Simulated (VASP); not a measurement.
Given:

```
PbSe
1.0
    0.00000     3.04994     3.04994
    3.04994     0.00000     3.04994
    3.04994     3.04994     0.00000
Pb Se
1 1
Direct
  0.00000   0.00000   0.00000
  0.50000   0.50000   0.50000
```

All values below come from PBEsol GGA, VASP's PBE PAW potentials (set 64) (plane waves; VASP 6.6.1). Settings: 480 eV cut-off, 8×8×8 Γ-centred mesh, Gaussian smearing of 0.050 eV, potentials Pb_d Se.

Unless said otherwise, spin-orbit coupling is left out, though it shifts the bands of the heavy elements here.

Each row applies one change to this cell, which was relaxed at other settings and keeps the small stress of the first row; at a fixed cut-off the stress holds a Pulay part, so it need not integrate to ΔE exactly. Stress is in GPa, positive when the cell is compressed; gaps are those on the k-mesh, and 0.00 means closed or too small to show at this rounding, not necessarily a metal with overlapping bands.

```csv
change,ΔE (meV/atom),σxx,σyy,σzz,"largest shear component, with its sign (GPa)",gap (eV)
none,0.0,0.08,0.08,0.08,0.00,0.17
uniaxial strain of +4.0 % along x,15.8,-4.22,-0.38,-0.38,0.00,0.26
uniaxial strain of +0.5 % along x,0.2,-0.60,0.02,0.02,0.00,0.18
shear strain γ_xy = +3.0 %,1.4,0.06,0.06,0.04,-0.49,0.02
isotropic strain of -1.5 %,11.1,2.71,2.71,2.71,0.00,0.00
shear strain γ_xy = -4.0 %,2.4,0.04,0.04,0.00,0.63,0.00
```

Failed runs are left out.

The compound is PbSe in the rock salt structure.
